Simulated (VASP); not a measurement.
Computed with PBEsol GGA, VASP's PBE PAW potentials (set 64) (plane waves; VASP).

A VASP calculation is set up with these files.

**INCAR**
```
SYSTEM  =  Li2S
PREC  =  Accurate; ENCUT  =  600; LREAL  =  .False.
LASPH  =  .True.
EDIFF  =  1E-7; NELM  =  100; ALGO  =  Normal
ISMEAR  =  0; SIGMA  =  0.05
GGA  =  PS
ISIF  =  2
LWAVE  =  .False.; LCHARG  =  .False.
```

File POSCAR:
```
Li2S
1
    0.0000000000     2.8272200709     2.8272200709
    2.8272200709     0.0000000000     2.8272200709
    2.8272200709     2.8272200709     0.0000000000
Li S
2 1
Direct
  0.2500000000   0.2500000000   0.2500000000
  0.7500000000   0.7500000000   0.7500000000
  0.0000000000   0.0000000000   0.0000000000
```

KPOINTS:
```
Automatic mesh
0
Gamma
6 6 6
0 0 0
```

POTCAR, in this order: Li_sv S (PBE.64 set). Program: vasp_std.

Output

**OSZICAR**
```
       N       E                     dE             d eps       ncg     rms          rms(c)
DAV:   1     0.402937928656E+02    0.40294E+02   -0.60442E+03   320   0.127E+03
DAV:   2    -0.680981603172E+01   -0.47104E+02   -0.45186E+02   410   0.210E+02
DAV:   3    -0.123169721131E+02   -0.55072E+01   -0.54893E+01   526   0.574E+01
DAV:   4    -0.126680252185E+02   -0.35105E+00   -0.35043E+00   518   0.136E+01
DAV:   5    -0.126715959571E+02   -0.35707E-02   -0.35704E-02   472   0.155E+00    0.361E+00
DAV:   6    -0.123958931949E+02    0.27570E+00   -0.58366E-01   352   0.345E+00    0.264E+00
DAV:   7    -0.123725162848E+02    0.23377E-01   -0.16978E-01   464   0.206E+00    0.151E+00
DAV:   8    -0.123769356028E+02   -0.44193E-02   -0.27301E-02   424   0.123E+00    0.493E-01
DAV:   9    -0.123763908615E+02    0.54474E-03   -0.20961E-03   424   0.270E-01    0.212E-01
DAV:  10    -0.123766683443E+02   -0.27748E-03   -0.65286E-04   358   0.179E-01    0.105E-01
DAV:  11    -0.123766652550E+02    0.30894E-05   -0.42697E-05   460   0.589E-02    0.310E-02
DAV:  12    -0.123766665625E+02   -0.13075E-05   -0.52410E-06   374   0.193E-02    0.105E-02
DAV:  13    -0.123766664254E+02    0.13710E-06   -0.56392E-07   464   0.741E-03    0.512E-03
DAV:  14    -0.123766663661E+02    0.59320E-07   -0.98505E-08   244   0.334E-03
   1 F= -.12376666E+02 E0= -.12376666E+02  d E =-.183027E-16
```

**OUTCAR**
```
------------------------ aborting loop because EDIFF is reached ----------------------------------------
  FORCE on cell =-STRESS in cart. coord.  units (eV):
  Direction    XX          YY          ZZ          XY          YZ          ZX
  --------------------------------------------------------------------------------------
  Total       -0.0047321     -0.0047321     -0.0047321      0.0000000     -0.0000000      0.0000000
  in kB       -0.1677491     -0.1677491     -0.1677491      0.0000000     -0.0000000      0.0000000
  external PRESSURE =      -0.1677491 kB  Pullay stress =       0.0000000 kB
  volume of cell :       45.20
      direct lattice vectors                 reciprocal lattice vectors
     0.000000000  2.827220071  2.827220071    -0.176852168  0.176852168  0.176852168
     2.827220071  0.000000000  2.827220071     0.176852168 -0.176852168  0.176852168
     2.827220071  2.827220071  0.000000000     0.176852168  0.176852168 -0.176852168
 POSITION                                       TOTAL-FORCE (eV/Angst)
 -----------------------------------------------------------------------------------
      1.41361      1.41361      1.41361        -0.000000      0.000000     -0.000000
      4.24083      4.24083      4.24083         0.000000     -0.000000      0.000000
      0.00000      0.00000      0.00000         0.000000     -0.000000      0.000000
 -----------------------------------------------------------------------------------
    total drift:                                0.000000     -0.000000      0.000000
  FREE ENERGIE OF THE ION-ELECTRON SYSTEM (eV)
  ---------------------------------------------------
  free  energy   TOTEN  =       -12.3766663661 eV

  energy  without entropy=      -12.3766663661  energy(sigma->0) =      -12.37666637
```
(Selected blocks of OUTCAR.)

The compound is Li2S in the antifluorite structure. It was relaxed first.
